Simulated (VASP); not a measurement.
Level of theory: r2SCAN meta-GGA, VASP's PBE PAW potentials (set 64) (plane waves; VASP 6.6.1).

VASP input:

File KPOINTS:
```
Automatic mesh
0
gamma
6 6 6
0 0 0
```

**INCAR**
```
ALGO  =  Normal
EDIFF  =  1E-6
EDIFFG  =  -0.02
ENCUT  =  400
IBRION  =  2
ISIF  =  3
ISMEAR  =  1
LASPH  =  .TRUE.
LCHARG  =  .FALSE.
LMIXTAU  =  .TRUE.
LREAL  =  .FALSE.
LWAVE  =  .FALSE.
METAGGA  =  R2SCAN
NELM  =  100
NSW  =  60
PREC  =  Accurate
SIGMA  =  0.1
SYSTEM  =  Si
```

File POSCAR:
```
Si
1
   -3.3003941121     3.3003941121     3.3003941121
    3.3003941121    -3.3003941121     3.3003941121
    3.3003941121     3.3003941121    -3.3003941121
Si
8
Direct
  0.2052661326   0.5000000000   0.0000000000
  0.7947338674   0.5000000000   0.0000000000
  0.0000000000   0.2052661326   0.5000000000
  0.0000000000   0.7947338674   0.5000000000
  0.2947338674   0.2947338674   0.2947338674
  0.7052661326   0.7052661326   0.7052661326
  0.5000000000   0.0000000000   0.2052661326
  0.5000000000   0.0000000000   0.7947338674
```

POTCAR, in this order: Si (PBE.64 set). Program: vasp_std.

Output

### OSZICAR
```
       N       E                     dE             d eps       ncg     rms          rms(c)
DAV:   1     0.314351206751E+02    0.31435E+02   -0.10976E+04   756   0.106E+03
DAV:   2    -0.686334976795E+02   -0.10007E+03   -0.94521E+02   995   0.162E+02
DAV:   3    -0.731335367807E+02   -0.45000E+01   -0.43960E+01   963   0.327E+01
DAV:   4    -0.732077413059E+02   -0.74205E-01   -0.74007E-01   914   0.499E+00
DAV:   5    -0.732095796365E+02   -0.18383E-02   -0.18374E-02   943   0.669E-01    0.118E+01
DAV:   6    -0.680187751839E+02    0.51908E+01   -0.52907E-01   871   0.436E+00    0.796E+00
DAV:   7    -0.682815466374E+02   -0.26277E+00   -0.11555E+00   856   0.598E+00    0.930E-01
DAV:   8    -0.679880845597E+02    0.29346E+00   -0.98049E-01   811   0.561E+00    0.577E-01
DAV:   9    -0.684574181897E+02   -0.46933E+00   -0.20709E-01   816   0.328E+00    0.552E-01
DAV:  10    -0.686633734471E+02   -0.20596E+00   -0.13957E-01   846   0.254E+00    0.250E-01
DAV:  11    -0.686592212518E+02    0.41522E-02   -0.22603E-02   886   0.113E+00    0.927E-02
DAV:  12    -0.686583327091E+02    0.88854E-03   -0.42173E-03   891   0.548E-01    0.442E-02
DAV:  13    -0.686586492168E+02   -0.31651E-03   -0.62512E-04   909   0.174E-01    0.188E-02
DAV:  14    -0.686588979521E+02   -0.24874E-03   -0.30155E-04   882   0.142E-01    0.145E-02
DAV:  15    -0.686589069468E+02   -0.89946E-05   -0.26630E-05   911   0.390E-02    0.124E-02
DAV:  16    -0.686588903869E+02    0.16560E-04   -0.50306E-06   889   0.163E-02    0.829E-03
DAV:  17    -0.686588949316E+02   -0.45447E-05   -0.68244E-06   881   0.239E-02    0.623E-03
DAV:  18    -0.686588946838E+02    0.24781E-06   -0.52801E-07   538   0.587E-03
   1 F= -.68658895E+02 E0= -.68658766E+02  d E =-.686589E+02
       N       E                     dE             d eps       ncg     rms          rms(c)
DAV:   1    -0.686911285136E+02   -0.32234E-01   -0.72667E-01   771   0.430E+00    0.539E-01
DAV:   2    -0.686922004656E+02   -0.10720E-02   -0.37780E-02   921   0.116E+00    0.349E-01
DAV:   3    -0.686900376346E+02    0.21628E-02   -0.38167E-03   851   0.348E-01    0.712E-02
DAV:   4    -0.686901621664E+02   -0.12453E-03   -0.76416E-04   906   0.174E-01    0.738E-02
DAV:   5    -0.686899586591E+02    0.20351E-03   -0.37701E-04   841   0.149E-01    0.416E-02
DAV:   6    -0.686899885276E+02   -0.29869E-04   -0.64715E-04   801   0.207E-01    0.954E-03
DAV:   7    -0.686901310552E+02   -0.14253E-03   -0.11227E-04   821   0.849E-02    0.473E-03
DAV:   8    -0.686901336657E+02   -0.26104E-05   -0.11496E-05   889   0.244E-02    0.238E-03
DAV:   9    -0.686901340626E+02   -0.39697E-06   -0.11501E-05   831   0.314E-02    0.158E-03
DAV:  10    -0.686901347250E+02   -0.66241E-06   -0.11441E-06   488   0.112E-02
   2 F= -.68690135E+02 E0= -.68690136E+02  d E =-.312400E-01
       N       E                     dE             d eps       ncg     rms          rms(c)
DAV:   1    -0.686923369215E+02   -0.22029E-02   -0.92104E-02   766   0.153E+00    0.194E-01
DAV:   2    -0.686924698134E+02   -0.13289E-03   -0.48227E-03   921   0.414E-01    0.121E-01
DAV:   3    -0.686921855405E+02    0.28427E-03   -0.52079E-04   846   0.128E-01    0.257E-02
DAV:   4    -0.686922030319E+02   -0.17491E-04   -0.10322E-04   886   0.644E-02    0.275E-02
DAV:   5    -0.686921679318E+02    0.35100E-04   -0.53859E-05   821   0.579E-02    0.148E-02
DAV:   6    -0.686921654397E+02    0.24921E-05   -0.11562E-04   786   0.904E-02    0.427E-03
DAV:   7    -0.686921920569E+02   -0.26617E-04   -0.25388E-05   781   0.419E-02    0.161E-03
DAV:   8    -0.686921935405E+02   -0.14836E-05   -0.11739E-06   507   0.816E-03    0.656E-04
DAV:   9    -0.686921923861E+02    0.11543E-05   -0.14885E-06   458   0.114E-02    0.502E-04
DAV:  10    -0.686921927833E+02   -0.39715E-06   -0.19567E-07   408   0.341E-03
   3 F= -.68692193E+02 E0= -.68692409E+02  d E =-.332981E-01
       N       E                     dE             d eps       ncg     rms          rms(c)
DAV:   1    -0.686916058022E+02    0.58658E-03   -0.21745E-01   791   0.247E+00    0.322E-01
DAV:   2    -0.686931800127E+02   -0.15742E-02   -0.12757E-02   919   0.633E-01    0.200E-01
DAV:   3    -0.686928769074E+02    0.30311E-03   -0.36227E-04   889   0.125E-01    0.638E-02
DAV:   4    -0.686928817674E+02   -0.48601E-05   -0.18656E-04   904   0.844E-02    0.312E-02
DAV:   5    -0.686927322464E+02    0.14952E-03   -0.25255E-04   846   0.113E-01    0.122E-02
DAV:   6    -0.686928916147E+02   -0.15937E-03   -0.95660E-05   821   0.744E-02    0.508E-03
DAV:   7    -0.686928919741E+02   -0.35946E-06   -0.55628E-06   896   0.150E-02
   4 F= -.68692892E+02 E0= -.68692904E+02  d E =-.699191E-03
       N       E                     dE             d eps       ncg     rms          rms(c)
DAV:   1    -0.686952106953E+02   -0.23191E-02   -0.46611E-02   796   0.115E+00    0.144E-01
DAV:   2    -0.686955612649E+02   -0.35057E-03   -0.28485E-03   932   0.297E-01    0.946E-02
DAV:   3    -0.686954971808E+02    0.64084E-04   -0.76071E-05   915   0.570E-02    0.330E-02
DAV:   4    -0.686954861903E+02    0.10991E-04   -0.39965E-05   907   0.403E-02    0.142E-02
DAV:   5    -0.686954730626E+02    0.13128E-04   -0.32551E-05   841   0.433E-02    0.445E-03
DAV:   6    -0.686954828279E+02   -0.97653E-05   -0.66010E-06   821   0.220E-02    0.300E-03
DAV:   7    -0.686954846225E+02   -0.17946E-05   -0.78226E-07   423   0.637E-03    0.142E-03
DAV:   8    -0.686954832911E+02    0.13314E-05   -0.18095E-06   476   0.101E-02    0.890E-04
DAV:   9    -0.686954839363E+02   -0.64525E-06   -0.34860E-07   408   0.504E-03
   5 F= -.68695484E+02 E0= -.68695743E+02  d E =-.329115E-02
```

### OUTCAR
```
------------------------ aborting loop because EDIFF is reached ----------------------------------------
  FORCE on cell =-STRESS in cart. coord.  units (eV):
  Direction    XX          YY          ZZ          XY          YZ          ZX
  --------------------------------------------------------------------------------------
  Total       -0.0803608     -0.0803608     -0.0803608     -0.0000000     -0.0000000      0.0000000
  in kB       -0.8771730     -0.8771730     -0.8771730     -0.0000000     -0.0000000      0.0000000
  external PRESSURE =      -0.8771730 kB  Pullay stress =       0.0000000 kB
  volume of cell :      146.78
      direct lattice vectors                 reciprocal lattice vectors
    -3.323047135  3.323047135  3.323047135     0.000000000  0.150464312  0.150464312
     3.323047135 -3.323047135  3.323047135     0.150464312  0.000000000  0.150464312
     3.323047135  3.323047135 -3.323047135     0.150464312  0.150464312  0.000000000
 POSITION                                       TOTAL-FORCE (eV/Angst)
 -----------------------------------------------------------------------------------
      0.99311     -0.99311      2.32994        -0.005386      0.005386      0.005386
     -0.99311      0.99311      4.31615         0.005386     -0.005386     -0.005386
      2.32994      0.99311     -0.99311         0.005386     -0.005386      0.005386
      4.31615     -0.99311      0.99311        -0.005386      0.005386     -0.005386
      0.99311      0.99311      0.99311        -0.005386     -0.005386     -0.005386
      2.32994      2.32994      2.32994         0.005386      0.005386      0.005386
     -0.99311      2.32994      0.99311         0.005386      0.005386     -0.005386
      0.99311      4.31615     -0.99311        -0.005386     -0.005386      0.005386
 -----------------------------------------------------------------------------------
    total drift:                                0.000000     -0.000000      0.000000
  FREE ENERGIE OF THE ION-ELECTRON SYSTEM (eV)
  ---------------------------------------------------
  free  energy   TOTEN  =       -68.6954839363 eV

  energy  without entropy=      -68.6962605786  energy(sigma->0) =      -68.69574282

 reached required accuracy - stopping structural energy minimisation
```
(Selected blocks of OUTCAR.)

File CONTCAR:
```
Si
   1.00000000000000
    -3.3230471347447188    3.3230471347447188    3.3230471347447188
     3.3230471347447188   -3.3230471347447188    3.3230471347447188
     3.3230471347447188    3.3230471347447188   -3.3230471347447188
  Si
     8
Direct
     0.2011460585139484    0.5000000000000000    0.0000000000000000
     0.7988539414860516    0.5000000000000000    0.0000000000000000
     0.0000000000000000    0.2011460585139484    0.5000000000000000
     0.0000000000000000    0.7988539414860516    0.5000000000000000
     0.2988539414860516    0.2988539414860516    0.2988539414860516
     0.7011460585139484    0.7011460585139484    0.7011460585139484
     0.5000000000000000    0.0000000000000000    0.2011460585139484
     0.5000000000000000    0.0000000000000000    0.7988539414860516
```

OUTCAR:
```
 val. band max:        7.1393698868   @ k =   0.5000   0.5000   0.5000

 cond. band min:       7.3159153042   @ k =   0.5000   0.5000   0.3333


 Fermi energy:         7.1857298261

 k-point     1 :       0.0000    0.0000    0.0000
  band No.  band energies     occupation
      1      -6.2478      2.00000
      2      -1.6699      2.00000
      3      -1.3586      2.00000
      4      -1.3586      2.00000
      5      -1.3586      2.00000
      6       0.3302      2.00000
      7       0.3302      2.00000
      8       0.3302      2.00000
      9       1.8581      2.00000
     10       1.8581      2.00000
     11       2.8428      2.00000
     12       2.8428      2.00000
     13       2.8429      2.00000
     14       5.5006      2.00000
     15       5.5006      2.00000
     16       6.0858      2.00000
     17       8.9255     -0.00000
     18       8.9255     -0.00000
     19       8.9255     -0.00000
     20      10.9983      0.00000
     21      10.9983      0.00000

 k-point     2 :       0.1667    0.0000    0.0000
  band No.  band energies     occupation
      1      -6.0699      2.00000
      2      -2.2993      2.00000
      3      -1.8867      2.00000
      4      -1.7158      2.00000
      5      -1.0237      2.00000
      6       0.0831      2.00000
      7       0.6183      2.00000
      8       0.9608      2.00000
      9       1.7076      2.00000
     10       2.2034      2.00000
     11       3.3069      2.00000
     12       3.4372      2.00000
     13       3.7342      2.00000
     14       4.7902      2.00000
     15       5.0247      2.00000
     16       5.8667      2.00000
     17       9.0394     -0.00000
     18       9.3906      0.00000
     19       9.8205      0.00000
     20       9.8353      0.00000
     21      10.2043      0.00000

 k-point     3 :       0.3333    0.0000    0.0000
  band No.  band energies     occupation
      1      -5.5411      2.00000
      2      -3.5373      2.00000
      3      -2.2757      2.00000
...
```

The result is metallic on this mesh: the valence and conduction band edges that OUTCAR prints don't mark a band gap.

Energy and stress use the plane-wave basis of the starting cell.

The structure comes from a computed database's Si entry (Ia-3); how it stands against other phases isn't given here. This run relaxes it. Symmetry was kept, so distortions that lower it aren't found. The start is a slightly compressed version of the database's cell with shifted atoms, not a relaxed structure: its largest force is 0.29 eV/Å.
